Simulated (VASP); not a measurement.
A cell of Sn (diamond) near equilibrium:

```yaml
crystal:
  lattice:
    - [0.00000, 3.28233, 3.28233]
    - [3.28233, 0.00000, 3.28233]
    - [3.28233, 3.28233, 0.00000]
  atoms:
    - { symbol: Sn, position: [0.00000, 0.00000, 0.00000] }
    - { symbol: Sn, position: [0.25000, 0.25000, 0.25000] }
```

These are r2SCAN meta-GGA, VASP's PBE PAW potentials (set 64) (plane waves; VASP 6.6.1) values and carry that method's errors.

| run | ΔE (meV/atom) | σxx | σyy | σzz | largest shear component, with its sign (GPa) | largest force (eV/Å) |
|---|---|---|---|---|---|---|
| as it is | 0.0 | 0.01 | 0.01 | 0.01 | 0.00 | 0.000 |
| after one change | 1.2 | 0.04 | 0.04 | 0.02 | -0.46 | 0.196 |
Stress is in GPa, positive when the cell is compressed.

Name the change that produced these shifts.
A. uniaxial strain of -1.5 % along x
B. atom 1 (Sn) moved by -0.025 Å along z
C. biaxial strain of -4.0 % in the yz plane
D. uniaxial strain of -2.0 % along x

B, atom 1 (Sn) moved by -0.025 Å along z

The compound is Sn in the diamond structure, grey tin, stable below 13 °C.
